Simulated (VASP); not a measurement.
Calculation: PBE GGA, VASP's PBE PAW potentials (set 64) (plane waves; VASP).

Input for VASP

### KPOINTS
```
kpoints
0
Gamma
10 10 10
```

POSCAR:
```
GaN
2.305010
  0.0000000000   0.9999999807   0.9999999807
  0.9999999807   0.0000000000   0.9999999807
  0.9999999807   0.9999999807   0.0000000000
Ga N
1 1
Cart
  0.0000000000   0.0000000000   0.0000000000
  0.4999999903   0.4999999903   0.4999999903
```

### INCAR
```
SYSTEM = GaN
PREC = Accurate
ENCUT = 520
EDIFF = 1E-8
NELM = 100
ALGO = Normal
LREAL = .FALSE.
LASPH = .TRUE.
ISMEAR = 0
SIGMA = 0.01
GGA = PE
LMAXMIX = 4
LWAVE = .FALSE.
LCHARG = .FALSE.
LEPSILON = .TRUE.
```

POTCAR, in this order: Ga_d N (PBE.64 set). Program: vasp_std.

Output of the run:

### OUTCAR
```


 HEAD OF MICROSCOPIC STATIC DIELECTRIC TENSOR (INDEPENDENT PARTICLE, excluding Hartree and local field effects)
 ------------------------------------------------------
           6.851238     0.000000     0.000000
           0.000000     6.851238     0.000000
          -0.000000     0.000000     6.851238
 ------------------------------------------------------

 MACROSCOPIC STATIC DIELECTRIC TENSOR (including local field effects in DFT)
 ------------------------------------------------------
           6.709631     0.000000     0.000000
           0.000000     6.709631     0.000000
          -0.000000    -0.000000     6.709631
 ------------------------------------------------------

 PIEZOELECTRIC TENSOR (including local field effects)  for field in x, y, z        (e  Angst)
          XX          YY          ZZ          XY          YZ          ZX
  --------------------------------------------------------------------------------
  x     0.00000    -0.00000     0.00000     0.00000    -1.60241     0.00000
  y    -0.00000    -0.00000    -0.00000     0.00000     0.00000    -1.60241
  z    -0.00000    -0.00000     0.00000    -1.60241     0.00000     0.00000

 PIEZOELECTRIC TENSOR (including local field effects)  for field in x, y, z        (C/m^2)
          XX          YY          ZZ          XY          YZ          ZX
  --------------------------------------------------------------------------------
  x     0.00000    -0.00000     0.00000     0.00000    -1.04818     0.00000
  y    -0.00000    -0.00000    -0.00000     0.00000     0.00000    -1.04818
  z    -0.00000    -0.00000     0.00000    -1.04818     0.00000     0.00000

 BORN EFFECTIVE CHARGES (including local field effects) (in |e|, cummulative output)
 ---------------------------------------------------------------------------------
 ion    1
    1     2.70634     0.00000     0.00000
    2    -0.00000     2.70634    -0.00000
    3    -0.00000    -0.00000     2.70634
 ion    2
    1    -2.70634     0.00000     0.00000
    2     0.00000    -2.70634     0.00000
    3     0.00000     0.00000    -2.70634
```
(Selected blocks of OUTCAR.)

### OUTCAR
```
 val. band max:        4.5709024646   @ k =   0.0000   0.0000   0.0000

 cond. band min:       5.8589331254   @ k =   0.0000   0.0000   0.0000


 Fermi energy:         4.6756359220

 k-point     1 :       0.0000    0.0000    0.0000
  band No.  band energies     occupation
      1     -10.8077      2.00000
      2      -8.8342      2.00000
      3      -8.8342      2.00000
      4      -8.8342      2.00000
      5      -8.5773      2.00000
      6      -8.5773      2.00000
      7       4.5709      2.00000
      8       4.5709      2.00000
      9       4.5709      2.00000
     10       5.8589      0.00000
     11      14.4501      0.00000
     12      14.4501      0.00000
     13      14.4501      0.00000

 k-point     2 :       0.1000    0.0000    0.0000
  band No.  band energies     occupation
      1     -10.7143      2.00000
      2      -8.8231      2.00000
      3      -8.8231      2.00000
      4      -8.7896      2.00000
      5      -8.5783      2.00000
      6      -8.5783      2.00000
      7       3.4386      2.00000
      8       4.4734      2.00000
      9       4.4734      2.00000
     10       6.7751      0.00000
     11      13.9562      0.00000
     12      14.6006      0.00000
     13      14.6006      0.00000

 k-point     3 :       0.2000    0.0000    0.0000
  band No.  band energies     occupation
      1     -10.4891      2.00000
      2      -8.7974      2.00000
      3      -8.7974      2.00000
      4      -8.6097      2.00000
      5      -8.5770      2.00000
      6      -8.5770      2.00000
      7       1.7187      2.00000
      8       4.2332      2.00000
      9       4.2332      2.00000
     10       7.8332      0.00000
     11      13.1963      0.00000
     12      14.8528      0.00000
     13      14.8528      0.00000

 k-point     4 :       0.3000    0.0000    0.0000
  band No.  band energies     occupation
      1     -10.2726      2.00000
      2      -8.7746      2.00000
      3      -8.7746      2.00000
...
```

The dielectric response may not be converged in the k-mesh; for small gaps it tends to come out too large.

The compound is GaN in the zinc blende structure, a metastable form; wurtzite is the usual one. This cell is one point of a volume scan, at 1.04 of the reference volume.
